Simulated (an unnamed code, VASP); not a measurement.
# Cross-check of Si126BC21 (amorphous Si0.85C0.15) between VASP and the unnamed code, part 2 of 2

Wanted: the spread between two codes on one cell, functional and k mesh. Of the first pair: The structure shown is the start of the unnamed-code relaxation below; VASP solves that cell, so the two are compared at the walk's first step.

VASP 6.6.1 and the unnamed code.

So far: Starting point; the unnamed code: relaxation, PBE; VASP: single point, PBE, start cell, pair 1.

## 4. Comparison

Known differences besides the potentials themselves: the cutoff is 420 eV in the unnamed code and 520 eV in VASP (PREC = Accurate, projectors in real space). Total energies have different zeros and are not compared.

Forces on 10 of the 148 atoms, those with the largest forces and the largest differences (eV/Å; atoms numbered as in POSCAR):

```csv
atom,"unnamed code x, y, z","VASP x, y, z"
Si19,"0.204, 0.074, 0.028","0.206, 0.073, 0.027"
Si35,"0.709, 0.696, 0.597","0.715, 0.701, 0.602"
Si98,"-0.863, -0.329, 0.647","-0.869, -0.332, 0.650"
Si101,"0.168, -0.067, 0.025","0.173, -0.069, 0.021"
Si109,"-0.525, 0.318, -0.683","-0.529, 0.322, -0.686"
Si123,"0.519, -0.819, -0.194","0.518, -0.825, -0.196"
C128,"0.041, -0.002, -0.003","0.048, 0.038, -0.045"
C129,"0.006, -0.023, 0.070","0.042, -0.027, 0.049"
C132,"-0.006, -0.004, 0.084","-0.026, -0.040, 0.051"
B148,"0.188, 0.148, -0.352","0.188, 0.152, -0.351"
```

The forces differ by 6.7 meV/Å r.m.s., which is 6.1 % of the r.m.s. force of 0.111 eV/Å (both taken over all components).

## 5. The unnamed code: relaxation, PBE

This run makes the geometry at which the two programs are then compared.

The structure compared here is the end of the unnamed-code relaxation.

This is the run of step 2 again, met here at its other cell.

## 6. VASP: single point, PBE, relaxed atoms in a fixed cell, pair 2

The same cell, functional, mesh and smearing now go to VASP, with its own data sets.

Input file INCAR:

```
SYSTEM = Si126BC21
PREC = Accurate
ENCUT = 520
EDIFF = 1E-06
NELM = 120
ISMEAR = 0
SIGMA = 0.025
LREAL = Auto
ALGO = Normal
GGA = PE
NBANDS = 399
LORBIT = 11
LWAVE = .FALSE.
LCHARG = .FALSE.
ISIF = 2
LASPH = .TRUE.
GGA_COMPAT = .FALSE.
```

Input file POSCAR:

```
Si126BC21
1.0
   13.5152000000      0.0000000000      0.0000000000
    0.0000000000     13.5152000000      0.0000000000
    0.0000000000      0.0000000000     13.5152000000
Si C B
126 21 1
Direct
    0.5501200000      0.1586500000      0.9713000000
    0.1766800000      0.9886800000      0.3089500000
[... 1 atom line left out ...]
    0.7713700000      0.5751600000      0.9022400000
[... 3 atom lines left out ...]
    0.6298900000      0.1336500000      0.4666900000
[... 1 atom line left out ...]
    0.5393900000      0.3815200000      0.9295500000
    0.0903300000      0.2953000000      0.9264100000
[... 1 atom line left out ...]
    0.9961300000      0.4345600000      0.8896000000
[... 1 atom line left out ...]
    0.6311100000      0.0956500000      0.8207200000
[... 3 atom lines left out ...]
    0.8930600000      0.6145000000      0.7809900000
[... 5 atom lines left out ...]
    0.7862900000      0.6831900000      0.3954500000
    0.4804600000      0.4867200000      0.5785500000
    0.1121300000      0.6207800000      0.5748400000
[... 5 atom lines left out ...]
    0.1042300000      0.4691400000      0.6503800000
[... 1 atom line left out ...]
    0.9495200000      0.4644800000      0.7254100000
    0.7947500000      0.4034800000      0.3728900000
[... 7 atom lines left out ...]
    0.0291200000      0.6959000000      0.8486300000
[... 5 atom lines left out ...]
    0.8861300000      0.5563700000      0.3342300000
    0.8446900000      0.4269600000      0.9699400000
[... 5 atom lines left out ...]
    0.0860600000      0.1379800000      0.8473100000
    0.5378500000      0.2361300000      0.6483700000
    0.6078200000      0.6012800000      0.8062500000
[... 4 atom lines left out ...]
    0.6943300000      0.1733500000      0.6809700000
[... 4 atom lines left out ...]
    0.5971600000      0.4313300000      0.7771600000
[... 3 atom lines left out ...]
    0.0937700000      0.3158800000      0.5621200000
[... 6 atom lines left out ...]
    0.6037600000      0.3708800000      0.5503500000
[... 2 atom lines left out ...]
    0.8442900000      0.2322900000      0.3526800000
[... 3 atom lines left out ...]
    0.0374100000      0.6006900000      0.4104900000
[... 2 atom lines left out ...]
    0.9561900000      0.0308300000      0.4529400000
    0.7258800000      0.5977100000      0.5253900000
[... 3 atom lines left out ...]
    0.1176500000      0.3267500000      0.3870400000
    0.9369700000      0.1340600000      0.7565800000
[... 1 atom line left out ...]
    0.7401900000      0.3293500000      0.7412200000
    0.8650500000      0.1667900000      0.9127300000
    0.8612000000      0.9739400000      0.7286000000
    0.8515800000      0.1536600000      0.5086900000
    0.7584900000      0.2954300000      0.9073400000
[... 5 atom lines left out ...]
    0.5974000000      0.2997600000      0.3931000000
    0.7688600000      0.4295400000      0.5464900000
[... 9 atom lines left out ...]
    0.8121700000      0.7324400000      0.6883900000
    0.2087400000      0.4940600000      0.7886700000
[... 2 atom lines left out ...]
    0.9335400000      0.2548100000      0.6245100000
[... 5 atom lines left out ...]
    0.6978400000      0.6799300000      0.6289800000
[... 1 atom line left out ...]
    0.6579400000      0.6208000000      0.3956900000
[... 3 atom lines left out ...]
    0.6756200000      0.3856200000      0.2947900000
    0.7295500000      0.1046700000      0.5626800000
[... 8 atom lines left out ...]
    0.6156300000      0.6832700000      0.6937000000
[... 2 atom lines left out ...]
    0.8538900000      0.3768500000      0.6584000000
```

Input file KPOINTS:

```
Automatic mesh
0
Gamma
1 1 1
0 0 0
```

PAW data sets: Si, C and B (PBE family, release 64).

On the command line:

```
$ export OMP_NUM_THREADS=3
$ mpirun -np 1 vasp_gam
```

Numbers of over 12 decimals in the logs are rounded to 6 here.

The log of the run:

```text
[... set-up lines as in an earlier step ...]
 entering main loop
       N       E                     dE             d eps       ncg     rms          rms(c)
DAV:   1     0.312253471986E+04    0.31225E+04   -0.27136E+05   798   0.134E+03
DAV:   2    -0.439543984052E+03   -0.35621E+04   -0.33356E+04   997   0.236E+02
DAV:   3    -0.859113933457E+03   -0.41957E+03   -0.40531E+03  1004   0.722E+01
DAV:   4    -0.876964752602E+03   -0.17851E+02   -0.17646E+02   972   0.167E+01
[...]
DAV:  17    -0.833391693858E+03   -0.13798E-04   -0.61187E-05   916   0.107E-02    0.102E-02
DAV:  18    -0.833391696112E+03   -0.22541E-05   -0.88156E-06   948   0.425E-03    0.512E-03
DAV:  19    -0.833391696719E+03   -0.60753E-06   -0.26867E-06   676   0.235E-03
   1 F= -.83339170E+03 E0= -.83338464E+03  d E =-.141047E-01
```

Parts of OUTCAR (step 6):

```text
  FREE ENERGIE OF THE ION-ELECTRON SYSTEM (eV)
  ---------------------------------------------------
  free  energy   TOTEN  =      -833.3916967193 eV

  energy  without entropy=     -833.3775919797  energy(sigma->0) =     -833.38464435
```

The run ends at a pressure of 2.49 GPa, with forces up to 0.068 eV/Å.

## 7. Comparison

The largest component of a force difference here is 48 meV/Å.

## 8. What came out

| Item | Value |
| --- | --- |
| r.m.s. force difference (single point, PBE, start cell, pair 1) | 6.7 meV/Å |
| r.m.s. force difference (single point, PBE, relaxed atoms in a fixed cell, pair 2) | 7.1 meV/Å |

**Reading.** The r.m.s. force difference is 7.1 meV/Å (single point, PBE, relaxed atoms in a fixed cell, pair 2), within the 12 meV/Å picked in this series as the mark of a large difference. How closely two codes agree says nothing of how well the functional describes the real material.

[Lines on the potential files, build, host, timing and source positions are cut from VASP's logs without a mark.]

[Logs are printed without paths, hosts, clocks, repeated set-up lines and the standing remarks that a program may print on its own settings, such as how far it seeks lower states.]

[Hosts, paths, dates, database ids (printed as entryN), source tags and the programs' standing remarks are cut or masked in the printed files.]

[VASP runs that did not converge can be left out without a line of their own.]
